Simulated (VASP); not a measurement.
Set up this calculation in VASP 6.6.1, as the native input.

- Task: single point
- Functional: LDA
- Potentials or basis: VASP PAW LDA potentials, release 64 (Ti_sv, Cl)
- Cutoff: 520 eV
- k mesh: 1 × 1 × 1
- Occupations: gaussian, width 0.03 eV
- Spin: no spin polarisation
- Dipole correction: no
- Further INCAR settings: ALGO = Normal; EDIFF = 1e-06; NBANDS = 28

The structure of TiCl4 lies in POSCAR:

```
TiCl4
1.0
   13.0000000000      0.0000000000      0.0000000000
    0.0000000000     13.0000000000      0.0000000000
    0.0000000000      0.0000000000     13.0000000000
Ti Cl
1 4
Direct
    0.5000000000      0.5000000000      0.5000000000
    0.5954436987      0.5954436987      0.5954436987
    0.5954436987      0.4045563013      0.4045563013
    0.4045563013      0.5954436987      0.4045563013
    0.4045563013      0.4045563013      0.5954436987
```

The input as run:

INCAR

```
SYSTEM = TiCl4
ALGO = Normal ; EDIFF = 1E-6
ENCUT = 520 ; ISIF = 2
ISMEAR = 0 ; LASPH = .TRUE.
LCHARG = .FALSE. ; LREAL = .FALSE.
LWAVE = .FALSE. ; NBANDS = 28
NELM = 100 ; PREC = Accurate
SIGMA = 0.03
```

KPOINTS

```
k-points
0
G
  1 1 1
  0 0 0
```

Potentials or basis: VASP PAW LDA potentials, release 64 (Ti_sv, Cl).

Run with:

```console
$ cat potpaw_LDA.64/Ti_sv/POTCAR potpaw_LDA.64/Cl/POTCAR > POTCAR
$ mpirun -np 1 vasp_gam > vasp.out
```

Results of the run:

| Quantity | Value |
| --- | --- |
| Largest force | 0.013 eV/Å |
| Gap between the frontier levels | 3.77 eV |

Wall time 73 s on 1 thread of Intel(R) Xeon(R) 6975P-C (Granite Rapids) (shared host), peak memory 0.99 GiB.
